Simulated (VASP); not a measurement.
A cell of PbI₂ (1T layered) near equilibrium:

```yaml
crystal:
  lattice:
    - [2.33922, -4.05165, 0.00000]
    - [2.33922, 4.05165, 0.00000]
    - [0.00000, 0.00000, 7.67084]
  atoms:
    - { symbol: Pb, position: [0.00000, 0.00000, 0.00000] }
    - { symbol: I, position: [0.33333, 0.66667, 0.24244] }
    - { symbol: I, position: [0.66667, 0.33333, 0.75756] }
```

Calculation: PBE GGA, VASP's PBE PAW potentials (set 64) (plane waves; VASP 6.6.1).

Without a dispersion term in the relaxation, distances and binding between the weakly bound layers, chains or molecules are unreliable, and so is what depends on them. Unless said otherwise, spin-orbit coupling is left out, though it shifts the bands of the heavy elements here.

```
run               ΔE (meV/atom)    σxx    σyy    σzz  largest shear component, with its sign (GPa)  gap (eV)
----------------  -------------  -----  -----  -----  --------------------------------------------  --------
as it is                    0.0  -0.04  -0.04  -0.01                                          0.00      2.42
after one change            0.5  -0.24  -0.24   0.00                                          0.00      2.38
```
Stress is in GPa, positive when the cell is compressed; gaps are those on the k-mesh, and 0.00 means metallic.

### Question
What was changed between the two runs?
A) isotropic strain of +1.0 % with the ions relaxed
B) isotropic strain of -1.5 %
C) isotropic strain of +1.0 %

### Answer
A, isotropic strain of +1.0 % with the ions relaxed

The compound is PbI2 in the 1T layered structure.
